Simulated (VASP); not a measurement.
# GaBrF₂: constrained RPA: how the levels kept from screening move one pair's Coulomb integrals

GaBrF₂, molecule in box, 4 atoms in the cell. PBE, constrained RPA for the effective Coulomb interaction; PAW potentials F_GW, Ga_d_GW, Br_GW (PBE set).

Room added around the molecule (Å): 8; Target states: HOMO and LUMO; Empty bands asked for: 344; Cutoff of the response function (eV): 80.

## Input

INCAR.step1:
```
ALGO     = Normal         # electronic algorithm
EDIFF    = 1E-7           # SCF threshold, eV
ENCUT    = 490            # plane-wave cutoff, eV
GGA      = PE             # functional
ISMEAR   = -1             # smearing method
LASPH    = True           # aspherical terms in the spheres
LCHARG   = False          # write CHGCAR
LWAVE    = True           # write WAVECAR
NELM     = 150            # most SCF steps
PREC     = Accurate       # precision mode
SIGMA    = 0.02           # smearing width, eV
```

INCAR.step2, as INCAR.step1 but for:
```
- NELM = 150
+ LOPTICS = True
+ NBANDS = 361
+ NELM = 40
+ NELMIN = 12
```

INCAR.step3:
```
ALGO     = CRPA           # electronic algorithm
ENCUT    = 490            # plane-wave cutoff, eV
ENCUTGW  = 80             # cutoff of the response function
GGA      = PE             # functional
ISMEAR   = -1             # smearing method
LASPH    = True           # aspherical terms in the spheres
LCHARG   = False          # write CHGCAR
LOCALIZED_BASIS= BLOCH        
LWAVE    = False          # write WAVECAR
NBANDS   = 364            # bands
NTARGET_STATES= 17 18        
PREC     = Accurate       # precision mode
PRECFOCK = Fast         
SIGMA    = 0.02           # smearing width, eV
```

INCAR.step4, as INCAR.step3 but for:
```
+ NCRPA_BANDS = 17 18
```

INCAR.step5 to INCAR.step6 change the same tag again: NCRPA_BANDS = 16 17 18 19, 15 16 17 18 19 20.

KPOINTS:
```
k-points
0
Gamma
  1 1 1
```

POSCAR:
```
GaBrF2
1.0
   10.6000000000      0.0000000000      0.0000000000
    0.0000000000      9.7000000000      0.0000000000
    0.0000000000      0.0000000000     11.1200000000
F Ga Br
2 1 1
Direct
    0.3881179300      0.4296082400      0.6403777000
    0.6225801900      0.4124329900      0.5008992900
    0.4681179200      0.4694948500      0.5092266200
    0.3774198100      0.5875670100      0.3596223000
```

Commands (each step's output is kept before the next begins):
```
cat potpaw_PBE.64/F_GW/POTCAR potpaw_PBE.64/Ga_d_GW/POTCAR potpaw_PBE.64/Br_GW/POTCAR > POTCAR
cp INCAR.step1 INCAR
mpirun -np 4 vasp_std > vasp.out
cp INCAR.step2 INCAR
mpirun -np 4 vasp_std > vasp.out
cp INCAR.step3 INCAR
mpirun -np 4 vasp_std > vasp.out
rm WFULL*.tmp
cp INCAR.step4 INCAR
mpirun -np 4 vasp_std > vasp.out
rm WFULL*.tmp
cp INCAR.step5 INCAR
mpirun -np 4 vasp_std > vasp.out
rm WFULL*.tmp
cp INCAR.step6 INCAR
mpirun -np 4 vasp_std > vasp.out
```

## Result

- Smallest screened Coulomb mean in the table (eV): 6.87
- Largest (eV): 6.98

The same integrals with different levels kept from screening:

| Transitions left out of the screening | Number of target states | Screened Coulomb mean (eV) | Screened exchange between states (eV) | Bare exchange between states (eV) |
|---|---|---|---|---|
| nothing | 2 | 6.87 | 0.15 | 0.23 |
| HOMO and LUMO (bands 17 to 18) | 2 | 6.87 | 0.17 | 0.23 |
| HOMO-1 to LUMO+1 (bands 16 to 19) | 2 | 6.90 | 0.17 | 0.23 |
| HOMO-2 to LUMO+2 (bands 15 to 20) | 2 | 6.98 | 0.17 | 0.23 |

Target levels:

| Band | Energy (eV) | Occupation |
|---|---|---|
| 17 | -7.59 | 1.00 |
| 18 | -2.97 | 0.00 |

VASP 6.6.1 took 449 s on 4 cores (AMD EPYC 7571), a shared host.
